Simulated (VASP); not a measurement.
Level of theory: revPBE GGA, VASP's PBE PAW potentials (set 64) (plane waves; VASP 6.6.1).

A VASP calculation is set up with these files.

INCAR:
```
SYSTEM=Na
PREC=Accurate; ENCUT=520; LREAL=.FALSE.
LASPH=.TRUE.; ICHARG=11
EDIFF=1E-7; NELM=100; ALGO=Normal
ISMEAR=0; SIGMA=0.05
GGA=RE
LWAVE=.FALSE.; LCHARG=.FALSE.; LORBIT=11
```

File KPOINTS:
```
k-points along high-symmetry lines
15
Line-mode
Reciprocal
  0.000000   0.000000   0.000000 ! GAMMA
  0.500000  -0.500000   0.500000 ! H

  0.500000  -0.500000   0.500000 ! H
  0.000000  -0.000000   0.500000 ! N

  0.000000  -0.000000   0.500000 ! N
  0.000000   0.000000   0.000000 ! GAMMA

  0.000000   0.000000   0.000000 ! GAMMA
  0.250000   0.250000   0.250000 ! P

  0.250000   0.250000   0.250000 ! P
  0.500000  -0.500000   0.500000 ! H

  0.250000   0.250000   0.250000 ! P
  0.000000  -0.000000   0.500000 ! N
```

**POSCAR**
```
Na
1
   -2.1350900369     2.1350900369     2.1350900369
    2.1350900369    -2.1350900369     2.1350900369
    2.1350900369     2.1350900369    -2.1350900369
Na
1
Direct
  0.0000000000   0.0000000000   0.0000000000
```

POTCAR, in this order: Na_pv (PBE.64 set). Program: vasp_std. Read from the step before: CHGCAR.

Output of the run:

### OSZICAR
```
       N       E                     dE             d eps       ncg     rms          rms(c)
DAV:   1     0.201025553948E+02    0.20103E+02   -0.39641E+03  1267   0.822E+02
DAV:   2    -0.905464605930E+00   -0.21008E+02   -0.20995E+02  1316   0.138E+02
DAV:   3    -0.132194609640E+01   -0.41648E+00   -0.41648E+00  1701   0.279E+01
DAV:   4    -0.132495499806E+01   -0.30089E-02   -0.30089E-02  1554   0.201E+00
DAV:   5    -0.132500935446E+01   -0.54356E-04   -0.54357E-04  1596   0.240E-01
DAV:   6    -0.132501086945E+01   -0.15150E-05   -0.15149E-05  1603   0.357E-02
DAV:   7    -0.132501091428E+01   -0.44831E-07   -0.44894E-07  1540   0.560E-03
   1 F= -.13250109E+01 E0= -.13246726E+01  d E =-.676552E-03
```

File OUTCAR:
```
 val. band max:        1.1758178050   @ k =   0.0714   0.0714   0.4286

 cond. band min:       1.1954758258   @ k =   0.1071  -0.1071   0.5000



 k-point     1 :       0.0000    0.0000    0.0000
  band No.  band energies     occupation
      1     -24.6561      2.00000
      2     -24.6561      2.00000
      3     -24.6561      2.00000
      4      -2.8743      2.00000
      5      11.7560      0.00000
      6      11.7560      0.00000
      7      11.7560      0.00000

 k-point     2 :       0.0357   -0.0357    0.0357
  band No.  band energies     occupation
      1     -24.6566      2.00000
      2     -24.6564      2.00000
      3     -24.6564      2.00000
      4      -2.8309      2.00000
      5      11.2375      0.00000
      6      11.2375      0.00000
      7      11.7591      0.00000

 k-point     3 :       0.0714   -0.0714    0.0714
  band No.  band energies     occupation
      1     -24.6580      2.00000
      2     -24.6571      2.00000
      3     -24.6571      2.00000
      4      -2.7008      2.00000
      5      10.3883      0.00000
      6      10.3883      0.00000
      7      10.7203      0.00000

 k-point     4 :       0.1071   -0.1071    0.1071
  band No.  band energies     occupation
      1     -24.6601      2.00000
      2     -24.6583      2.00000
      3     -24.6583      2.00000
      4      -2.4848      2.00000
      5       9.5486      0.00000
      6       9.5486      0.00000
      7       9.7600      0.00000

 k-point     5 :       0.1429   -0.1429    0.1429
  band No.  band energies     occupation
      1     -24.6628      2.00000
      2     -24.6599      2.00000
      3     -24.6599      2.00000
      4      -2.1838      2.00000
      5       8.7680      0.00000
      6       8.7680      0.00000
      7       8.8813      0.00000

 k-point     6 :       0.1786   -0.1786    0.1786
  band No.  band energies     occupation
      1     -24.6657      2.00000
      2     -24.6619      2.00000
...
```

The density is held fixed in this step, so its total energy and stress have no physical meaning. Na is a metal: the printed band edges are only the nearest levels on the sampled lines and don't mark a gap. The occupations come from filling the points on these lines, not a full mesh, so they don't give the true Fermi level either.

The compound is Na in the bcc structure. It was relaxed first.
